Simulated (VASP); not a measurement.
# Ra (Im-3m) in VASP: single point with PBEsol

Aim: the single point of Ra with PBEsol.

Program: VASP 6.6.1. These are calculated values, not measurements. Logs are shortened: lines on timing, memory, paths and dates and some standing lists are left out, and cuts for length are marked.

## (1) The cell of the first run

The structure is cubic, space group Im-3m (No. 229). Conventional cell: a = 5.148 Å, b = 5.148 Å, c = 5.148 Å, α = 90.00°, β = 90.00°, γ = 90.00°. Ra (site symmetry m-3m) has 14 Ra at 4.46 to 5.15 Å within 5.8 Å.

## (2) Single point, PBEsol

The input, INCAR:

```
  PREC = Accurate
  ENCUT = 500
  EDIFF = 1E-6
  ISMEAR = -1
  SIGMA = 0.13605693000000002
  LREAL = F
  LASPH = T
  NELM = 120
  ALGO = Normal
  ISIF = 2
  LWAVE = F
  LCHARG = F
  GGA = PS
  NBANDS = 11
  GGA_COMPAT = F
```

The input, KPOINTS:

```
Automatic mesh
0
Gamma
  9 9 9
```

The input, POSCAR:

```
Ra
1.0
   -2.5742024740      2.5742024740      2.5742024740
    2.5742024740     -2.5742024740      2.5742024740
    2.5742024740      2.5742024740     -2.5742024740
Ra
1
Direct
    0.0000000000      0.0000000000      0.0000000000
```

Potentials or basis: VASP PAW PBE potentials, release 64 (Ra_sv).

Command:

```bash
> cat potpaw_PBE.64/Ra_sv/POTCAR > POTCAR
> mpirun -np 1 vasp_std > vasp.out
```

OUTCAR:

```text
PREC = Accurate
   ENCUT = 500
   EDIFF = 1E-6
   ISMEAR = -1
   LREAL = F
   LASPH = T
   NELM = 120
   ISIF = 2
   GGA = PS

 ion  position               nearest neighbor table
   1  0.000  0.000  0.000-

  LATTYP: Found a body centered cubic cell.
 ALAT       =     5.1484049480

  Lattice vectors:

 A1 = (  -2.5742024740,   2.5742024740,   2.5742024740)
 A2 = (   2.5742024740,  -2.5742024740,   2.5742024740)
 A3 = (   2.5742024740,   2.5742024740,  -2.5742024740)

Analysis of symmetry for initial positions (statically):
=====================================================================
 Subroutine PRICEL returns:
 Original cell was already a primitive cell.

 Routine SETGRP: Setting up the symmetry group for a
 body centered cubic supercell.

 Subroutine GETGRP returns: Found 48 space group operations
 (whereof 48 operations were pure point group operations)
 out of a pool of 48 trial point group operations.

The static configuration has the point symmetry O_h .

Analysis of symmetry for dynamics (positions and initial velocities):
=====================================================================
 Subroutine PRICEL returns:
 Original cell was already a primitive cell.

 Routine SETGRP: Setting up the symmetry group for a
 body centered cubic supercell.

 Subroutine GETGRP returns: Found 48 space group operations
 (whereof 48 operations were pure point group operations)
 out of a pool of 48 trial point group operations.

The dynamic configuration has the point symmetry O_h .

 Subroutine INISYM returns: Found 48 space group operations
 (whereof 48 operations are pure point group operations),
 and found     1 'primitive' translations

----------------------------------------------------------------------------------------

                                     Primitive cell

  volume of cell :      68.2320

  direct lattice vectors                    reciprocal lattice vectors
    -2.574202474  2.574202474  2.574202474     0.000000000  0.194234915  0.194234915
     2.574202474 -2.574202474  2.574202474     0.194234915  0.000000000  0.194234915
     2.574202474  2.574202474 -2.574202474     0.194234915  0.194234915  0.000000000

  length of vectors
     4.458649474  4.458649474  4.458649474     0.274689652  0.274689652  0.274689652

  position of ions in fractional coordinates (direct lattice)
     0.000000000  0.000000000  0.000000000

  ion indices of the primitive-cell ions
   primitive index   ion index
                 1           1

----------------------------------------------------------------------------------------

 KPOINTS: Automatic mesh

Automatic generation of k-mesh.
 Grid dimensions read from file:
 generate k-points for:    9    9    9

 Generating k-lattice:

  Cartesian coordinates                     Fractional coordinates (reciprocal lattice)
     0.000000000  0.021581657  0.021581657     0.111111111  0.000000000  0.000000000
     0.021581657  0.000000000  0.021581657     0.000000000  0.111111111  0.000000000
     0.021581657  0.021581657  0.000000000     0.000000000  0.000000000  0.111111111

  Length of vectors
     0.030521072  0.030521072  0.030521072

  Shift w.r.t. Gamma in fractional coordinates (k-lattice)
     0.000000000  0.000000000  0.000000000

 Subroutine IBZKPT returns following result:
 ===========================================

 Found     35 irreducible k-points:

 Following reciprocal coordinates:
            Coordinates               Weight
  0.000000  0.000000  0.000000      1.000000
  0.111111  0.000000  0.000000     12.000000
  0.222222  0.000000  0.000000     12.000000
  0.333333  0.000000  0.000000     12.000000
  0.444444  0.000000  0.000000     12.000000
  0.111111  0.111111  0.000000     24.000000
[... 16 lines left out ...]
 -0.333333  0.444444  0.111111     48.000000
 -0.444444 -0.444444  0.111111     24.000000
 [... further k-points ...]
   k-points           NKPTS =     35   k-points in BZ     NKDIM =     35   number of bands    NBANDS=     11
   number of dos      NEDOS =    301   number of ions     NIONS =      1
   total plane-waves  NPLWV =  46656
   dimension x,y,z NGX =    36 NGY =   36 NGZ =   36
   dimension x,y,z NGXF=    72 NGYF=   72 NGZF=   72
   ions per type =               1
   NGX,Y,Z   is equivalent  to a cutoff of  13.42, 13.42, 13.42 a.u.
   NGXF,Y,Z  is equivalent  to a cutoff of  26.85, 26.85, 26.85 a.u.
 SYSTEM =  unknown system
   PREC   = accura    normal or accurate (medium, high low for compatibility)
   ISTART =      0    job   : 0-new  1-cont  2-samecut
   ICHARG =      2    charge: 1-file 2-atom 10-const
   ISPIN  =      1    spin polarized calculation?
   LNONCOLLINEAR =      F non collinear calculations
   LSORBIT =      F    spin-orbit coupling
   LASPH  =      T    aspherical Exc in radial PAW
   ENCUT  =  500.0 eV  36.75 Ry    6.06 a.u.   8.13  8.13  8.13*2*pi/ulx,y,z
   NELM   =    120;   NELMIN=  2; NELMDL= -5     # of ELM steps
   EDIFF  = 0.1E-05   stopping-criterion for ELM
   LREAL  =      F    real-space projection
   EDIFFG = 0.1E-04   stopping-criterion for IOM
   NSW    =      0    number of steps for IOM
   IBRION =     -1    ionic relax: 0-MD 1-quasi-New 2-CG
   NFREE  =      0    steps in history (QN), initial steepest desc. (CG)
   ISIF   =      2    stress and relaxation
   ISYM   =      2    0-nonsym 1-usesym 2-fastsym
   POTIM  = 0.5000    time-step for ionic-motion
   TEBEG  =    0.0;   TEEND  =   0.0 temperature during run
   PSTRESS=    0.0 pullay stress
   NELECT =      10.0000    total number of electrons
   NUPDOWN=      -1.0000    fix difference up-down
   EMIN   =  10.00;   EMAX   =-10.00  energy-range for DOS
   EFERMI =   0.00;   METHOD = LEGACY
   ISMEAR =    -1;   SIGMA  =   0.14  broadening in eV -4-tet -1-fermi 0-gaus
   EFERMI_NEDOS =   21; number of points for ismear=-14 and -15
   IALGO  =     38    algorithm
   IMIX   =      4    mixing-type and parameters
     AMIX     =   0.40;   BMIX     =  1.00
     AMIX_MAG =   1.60;   BMIX_MAG =  1.00
  volume/ion in A,a.u.               =      68.23       460.45
  Fermi-wavevector in a.u.,A,eV,Ry     =   0.863135  1.631089 10.136371  0.745002
  Thomas-Fermi vector in A             =   1.981040
   LORBIT       =      0    0 simple, 1 ext, 2 COOP (PROOUT), +10 PAW based schemes
   GGA     = PS    functional components
   LHFCALC =     F    Hartree Fock is set to
   AEXX    =    0.0000 exact exchange contribution
   IVDW    =     0    specifies the selected vdW correction
   LEPSILON=     F    determine dielectric tensor
   LRPA    =     F    only Hartree local field effects (RPA)
 non-spin polarized calculation
  energy-cutoff  :      500.00
  volume of cell :       68.23
 maximum number of plane-waves:      1754
 NGX is ok and might be reduce to    36
   NGX = 17   NGY = 17   NGZ = 17

 number of electron      10.0000000 magnetization

 Free energy of the ion-electron system (eV)
  ---------------------------------------------------
  ext. energy  EPLUGINS =         0.00000000
  ---------------------------------------------------
  free energy    TOTEN  =        -1.61313654 eV

  energy without entropy =       -1.54272235  energy(sigma->0) =       -1.57792944

 E-fermi :   2.7561     XC(G=0):  -7.7017

 val. band max:        2.7268287363   @ k =   0.3333   0.2222   0.1111
 cond. band min:       2.7824261383   @ k =  -0.3333   0.3333   0.3333
 fundamental gap:      0.0555974020
 Fermi energy:         2.7561451567

 k-point     1 :       0.0000    0.0000    0.0000
  band No.  band energies     occupation
      1     -28.1650      2.00000
      2      -9.5868      2.00000
      3      -9.5868      2.00000
      4      -9.5868      2.00000
      5      -0.4675      2.00000
      6       4.8238      0.00000
      7       4.8238      0.00000
      8       4.8238      0.00000
      9       6.3707      0.00000
     10       6.3707      0.00000
     11       7.5533      0.00000

 k-point     2 :       0.1111    0.0000    0.0000
  band No.  band energies     occupation
      1     -28.1616      2.00000
      2      -9.6657      2.00000
      3      -9.6103      2.00000
      4      -9.5874      2.00000
      5      -0.2104      2.00000
      6       4.5841      0.00000
      7       4.6324      0.00000
      8       5.0596      0.00000
      9       5.9497      0.00000
     10       6.2328      0.00000
     11       7.9274      0.00000

 k-point     3 :       0.2222    0.0000    0.0000
  band No.  band energies     occupation
      1     -28.1529      2.00000
      2      -9.8546      2.00000
      3      -9.6687      2.00000
      4      -9.5890      2.00000
      5       0.4582      2.00000
      6       4.0846      0.00011
      7       4.1389      0.00008
      8       5.7443      0.00000
      9       5.9774      0.00000
     10       6.1354      0.00000
     11       8.5189      0.00000

 k-point     4 :       0.3333    0.0000    0.0000
  band No.  band energies     occupation
      1     -28.1431      2.00000
      2     -10.0537      2.00000
      3      -9.7336      2.00000
      4      -9.5908      2.00000
      5       1.2083      1.99998
      6       3.7677      0.00118
      7       3.7979      0.00095
      8       6.2910      0.00000
      9       6.2930      0.00000
     10       6.8136      0.00000
     11       8.2643      0.00000
[... 239 lines left out ...]
 k-point    22 :      -0.4444    0.4444    0.1111
  band No.  band energies     occupation
      1     -28.1340      2.00000
      2     -10.1556      2.00000
      3      -9.8022      2.00000
      4      -9.6445      2.00000
      5       1.8285      1.99781
      6       3.7678      0.00118
      7       3.7998      0.00093
      8       5.2666      0.00000
      9       7.0438      0.00000
     10       8.0479      0.00000
     11       8.2944      0.00000

 k-point    23 :      -0.3333    0.4444    0.1111
  band No.  band energies     occupation
      1     -28.1334      2.00000
      2     -10.0870      2.00000
      3      -9.8433      2.00000
      4      -9.6853      2.00000
      5       2.0544      1.98856
      6       3.3173      0.03184
      7       4.0124      0.00020
      8       5.2804      0.00000
      9       6.4076      0.00000
     10       7.5670      0.00000
     11       8.7678      0.00000

 k-point    24 :      -0.4444   -0.4444    0.1111
  band No.  band energies     occupation
      1     -28.1303      2.00000
      2     -10.1302      2.00000
      3      -9.8743      2.00000
      4      -9.6850      2.00000
      5       2.2501      1.95265
      6       3.5218      0.00717
      7       3.7394      0.00145
      8       5.1253      0.00000
      9       7.0093      0.00000
     10       7.9660      0.00000
     11       9.0398      0.00000

 [... further k-points ...]

------------------------ aborting loop because EDIFF is reached ----------------------------------------

  FORCE on cell =-STRESS in cart. coord.  units (eV):
  Direction    XX          YY          ZZ          XY          YZ          ZX
  --------------------------------------------------------------------------------------
  -------------------------------------------------------------------------------------
  Total       -0.1607393     -0.1607393     -0.1607393      0.0000000     -0.0000000      0.0000000
  in kB       -3.7743703     -3.7743703     -3.7743703      0.0000000     -0.0000000      0.0000000
  external PRESSURE =      -3.7743703 kB  Pullay stress =       0.0000000 kB

 VOLUME and BASIS-vectors are now :
 -----------------------------------------------------------------------------
  energy-cutoff  :      500.00
  volume of cell :       68.23
      direct lattice vectors                 reciprocal lattice vectors
    -2.574202474  2.574202474  2.574202474     0.000000000  0.194234915  0.194234915
     2.574202474 -2.574202474  2.574202474     0.194234915  0.000000000  0.194234915
     2.574202474  2.574202474 -2.574202474     0.194234915  0.194234915  0.000000000

 POSITION                                       TOTAL-FORCE (eV/Angst)
 -----------------------------------------------------------------------------------
      0.00000      0.00000      0.00000        -0.000000     -0.000000     -0.000000
 -----------------------------------------------------------------------------------
    total drift:                                0.000000     -0.000000     -0.000000

  FREE ENERGIE OF THE ION-ELECTRON SYSTEM (eV)
  ---------------------------------------------------
  free  energy   TOTEN  =        -1.6131365359 eV

  energy  without entropy=       -1.5427223533  energy(sigma->0) =       -1.57792944
```

Wall time 63 s (1 thread of AMD EPYC 7R13, shared host); peak memory 0.19 GiB.

What came out:

- Free energy: -1.6131 eV
- Pressure: -0.4 GPa
- Band gap on the k mesh: zero (band 5 reaches 3.27 eV, above the bottom of band 6 at 2.32 eV)

Caveat: the PAW data sets were made with another functional, which shifts forces and pressure a little; spin-orbit coupling is left out, which moves the levels of the heavy elements.
